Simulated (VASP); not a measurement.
Calculation: PBE GGA, VASP's PBE PAW potentials (set 64) (plane waves; VASP).

A VASP calculation is set up with these files.

File KPOINTS:
```
Automatic mesh
0
Gamma
 1 1 1
0 0 0
```

**INCAR**
```
LMAXMIX  =  4   ! l cut-off of mixed one-centre charges
LCHARG  =  F
ENCUT  =  400
SIGMA  =  0.05
EDIFF  =  1E-6   ! SCF stop (eV)
LWAVE  =  T
LASPH  =  T
ISYM  =  0
NUPDOWN  =  1
LREAL  =  Auto   ! projection in real space or not
ALGO  =  Fast   ! Davidson, then RMM-DIIS
ISPIN  =  2   ! spin-polarised
SYSTEM  =  Ga36N35
NELM  =  100   ! most electronic steps
GGA  =  PE   ! PBE
LHYPERFINE  =  T
PREC  =  Normal
NELMIN  =  4
LORBIT  =  11
ISMEAR  =  0   ! Gaussian
```

### POSCAR
```
Ga36N35
10.5595630
  0.9219312728   0.0000000000   0.0000000000
 -0.4609656364   0.7984157859   0.0000000000
  0.0000000000   0.0000000000   0.9999999690
Ga N
36 35
Cart
  0.1524504750   0.0885010331   0.2491417865
 -0.0009116806   0.1771402981   0.5011181344
  0.1533963831   0.0890469320   0.7498820130
 -0.0000757860   0.1774350157   0.9995459781
 -0.0012552282   0.3542941796   0.2491665065
 -0.1536141499   0.4447633855   0.5012128893
 -0.0002686745   0.3545597087   0.7501865819
 -0.1537814239   0.4438467341   0.9995235012
 -0.1537221284   0.6212348402   0.2494233712
 -0.3062883275   0.7096209377   0.5010492085
 -0.1535315627   0.6211719822   0.7506607549
 -0.3071706326   0.7097366384   0.9995783786
  0.4620707994   0.0883987814   0.2491210533
  0.3074391961   0.1765029774   0.4999146409
  0.4613977437   0.0890972762   0.7499559309
  0.3073131280   0.1774279977   0.9994492552
  0.3071003291   0.3549917095   0.2425595613
  0.1519473619   0.4446301262   0.5005793991
  0.3072466908   0.3549911667   0.7511010346
  0.1533796441   0.4436729362   0.9995141379
  0.1537432447   0.6221821052   0.2491815053
 -0.0008950997   0.7095462264   0.5011004477
  0.1538689422   0.6214955344   0.7501868164
 -0.0001760906   0.7097259748   0.9995876144
  0.7681628254   0.0887175007   0.2492636000
  0.6156201799   0.1771409044   0.5011822301
  0.7683299204   0.0887897148   0.7506323236
  0.6146722251   0.1775077220   0.9994919207
  0.6153323682   0.3543049603   0.2492895051
  0.4627208989   0.4445884825   0.5006842953
  0.6148456316   0.3545302482   0.7501564327
  0.4610213312   0.4438774427   0.9995619081
  0.4607206761   0.6222876864   0.2493521367
  0.3073544504   0.7106132294   0.5012218988
  0.4608982522   0.6215384673   0.7498872567
  0.3073432935   0.7096736014   0.9995061520
  0.1537727841   0.0900292442   0.4379734271
 -0.0002380466   0.1775182843   0.1878515063
  0.1542426995   0.0891078779   0.9381867731
 -0.0000367426   0.1775372190   0.6885737603
  0.0007918482   0.3545728538   0.4379570098
 -0.1539037095   0.4437515202   0.1880547354
  0.0002935154   0.3552942914   0.9383763757
 -0.1536539124   0.4437180262   0.6885939629
 -0.1536408782   0.6211710410   0.4379475864
 -0.3074608660   0.7098925575   0.1881183510
 -0.1536714448   0.6210976343   0.9384117900
 -0.3071434799   0.7099730974   0.6884478122
  0.4610133713   0.0900161930   0.4379323771
  0.3073227236   0.1777894437   0.1900785274
  0.4604358341   0.0890985849   0.9382262980
  0.3073402273   0.1786175737   0.6867853391
  0.1535475596   0.4434878406   0.1900709896
  0.3072642880   0.3550873589   0.9391812896
  0.1542487924   0.4432868510   0.6871826152
  0.1544395877   0.6205658088   0.4380384877
  0.0000159590   0.7098443431   0.1880412418
  0.1535168679   0.6204093954   0.9384063418
  0.0001003744   0.7100091968   0.6884991894
  0.7682830741   0.0886529564   0.4378575887
  0.6146097272   0.1775935364   0.1878884381
  0.7682398775   0.0886424680   0.9383487284
  0.6147716671   0.1775290268   0.6885932596
  0.6138033704   0.3546225940   0.4380895848
  0.4605825400   0.4436348951   0.1901977913
  0.6140336019   0.3553415304   0.9383123700
  0.4602639483   0.4432024052   0.6872010900
  0.4602415452   0.6205173819   0.4381738572
  0.3072526434   0.7097559573   0.1879070790
  0.4610843065   0.6204736359   0.9381175169
  0.3073181818   0.7098463674   0.6886174367
```

POTCAR, in this order: Ga N (PBE.64 set). Program: vasp_gam. Read from the step before: WAVECAR. The INCAR's line for the spin-polarised start is left out here.

Task: What will the output report for the largest plane-wave count and FFT grid (NGX, NGY, NGZ)?

Result: 
| Quantity | Value |
|---|---|
| largest plane-wave count | 7908 |
| FFT grid (NGX, NGY, NGZ) | 48 × 48 × 54 |

The cell is a supercell of wurtzite GaN with one nitrogen atom removed.
